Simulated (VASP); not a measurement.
Calculation: optB88-vdW, VASP's PBE PAW potentials (set 64) (plane waves; VASP).

The input files of a VASP run:

**KPOINTS**
```
k-points along high-symmetry lines
10
Line-mode
Reciprocal
  0.000000   0.000000   0.000000 ! GAMMA
  0.000000   0.000000   0.500000 ! X

  0.000000   0.000000   0.500000 ! X
  0.250000   0.250000   0.250000 ! P

  0.250000   0.250000   0.250000 ! P
  0.000000   0.500000  -0.000000 ! N

  0.000000   0.500000  -0.000000 ! N
  0.000000   0.000000   0.000000 ! GAMMA

  0.000000   0.000000   0.000000 ! GAMMA
  0.500000   0.500000  -0.500000 ! M

  0.500000   0.500000  -0.500000 ! M
  0.291803   0.708197  -0.291803 ! S

 -0.291803   0.291803   0.291803 ! S_0
  0.000000   0.000000   0.000000 ! GAMMA

  0.000000   0.000000   0.500000 ! X
 -0.083607   0.083607   0.500000 ! R

  0.500000   0.500000  -0.083607 ! G
  0.500000   0.500000  -0.500000 ! M
```

### POSCAR
```
MoSi2
1
   -1.6175633195     1.6175633195     3.9487826166
    1.6175633195    -1.6175633195     3.9487826166
    1.6175633195     1.6175633195    -3.9487826166
Si Mo
2 1
Direct
  0.6642181158   0.6642181158   0.0000000000
  0.3357818842   0.3357818842   0.0000000000
  0.0000000000   0.0000000000   0.0000000000
```

INCAR:
```
LWAVE = .FALSE.
SIGMA = 0.05
ISMEAR = 0
EDIFF = 1E-7
LASPH = .TRUE.
GGA = BO
ALGO = Normal   # blocked Davidson
NELM = 100   # most electronic steps
LREAL = .FALSE.   # projection in real space or not
SYSTEM = MoSi2
LORBIT = 11
AGGAC = 0.0
ENCUT = 520   # plane-wave cut-off (eV)
PREC = Accurate
PARAM2 = 0.22
LMAXMIX = 4   # l cut-off of mixed one-centre charges
LUSE_VDW = .TRUE.
LCHARG = .FALSE.
PARAM1 = 0.1833333333
ICHARG = 11
```

POTCAR, in this order: Si Mo_sv (PBE.64 set). Program: vasp_std. Read from the step before: CHGCAR.

Output of the run:

**OSZICAR**
```
       N       E                     dE             d eps       ncg     rms          rms(c)
DAV:   1     0.131432552173E+03    0.13143E+03   -0.11620E+04  2716   0.139E+03
DAV:   2    -0.130927621530E+02   -0.14453E+03   -0.14228E+03  3309   0.333E+02
DAV:   3    -0.161608073311E+02   -0.30680E+01   -0.30310E+01  3652   0.442E+01
DAV:   4    -0.161804942679E+02   -0.19687E-01   -0.19680E-01  3050   0.385E+00
DAV:   5    -0.161806737034E+02   -0.17944E-03   -0.17941E-03  3688   0.350E-01
DAV:   6    -0.161806771110E+02   -0.34076E-05   -0.34074E-05  3072   0.430E-02
DAV:   7    -0.161806772112E+02   -0.10026E-06   -0.10050E-06  3714   0.578E-03
DAV:   8    -0.161806772144E+02   -0.31496E-08   -0.31880E-08  2542   0.937E-04
   1 F= -.16180677E+02 E0= -.16180449E+02  d E =-.456107E-03
```

OUTCAR:
```
 val. band max:       11.8537799921   @ k =  -0.0324   0.0324   0.0324

 cond. band min:      11.9119994133   @ k =   0.0000   0.0556   0.0000



 k-point     1 :       0.0000    0.0000    0.0000
  band No.  band energies     occupation
      1     -48.9898      2.00000
      2     -23.1240      2.00000
      3     -23.0690      2.00000
      4     -23.0690      2.00000
      5      -1.3634      2.00000
      6       5.6230      2.00000
      7       8.3446      2.00000
      8       8.9191      2.00000
      9       9.2314      2.00000
     10       9.2314      2.00000
     11      12.0864      0.00000
     12      14.7240      0.00000
     13      15.1508      0.00000
     14      15.1508      0.00000
     15      15.3851      0.00000

 k-point     2 :       0.0000    0.0000    0.0556
  band No.  band energies     occupation
      1     -48.9888      2.00000
      2     -23.1226      2.00000
      3     -23.0757      2.00000
      4     -23.0747      2.00000
      5      -1.2704      2.00000
      6       5.7054      2.00000
      7       7.9840      2.00000
      8       8.9418      2.00000
      9       9.0083      2.00000
     10       9.6356      2.00000
     11      11.7298      1.99999
     12      14.3982      0.00000
     13      15.0240      0.00000
     14      15.1960      0.00000
     15      15.4755      0.00000

 k-point     3 :       0.0000    0.0000    0.1111
  band No.  band energies     occupation
      1     -48.9861      2.00000
      2     -23.1188      2.00000
      3     -23.0946      2.00000
      4     -23.0912      2.00000
      5      -0.9954      2.00000
      6       5.9352      2.00000
      7       7.4634      2.00000
      8       8.4582      2.00000
      9       9.0138      2.00000
     10      10.2210      2.00000
     11      10.8778      2.00000
     12      13.9180      0.00000
     13      14.9597      0.00000
     14      15.3026      0.00000
     15      15.5646      0.00000

...
```

The density is held fixed in this step, so its total energy and stress have no physical meaning.

The compound is MoSi2 in the MoSi2 type structure. It was relaxed first. It is metallic here: band 11 is empty at Γ but filled at the next k-points. The "val. band max" and "cond. band min" in the output are only the sampled levels just below and above the Fermi level, so their difference isn't a band gap.
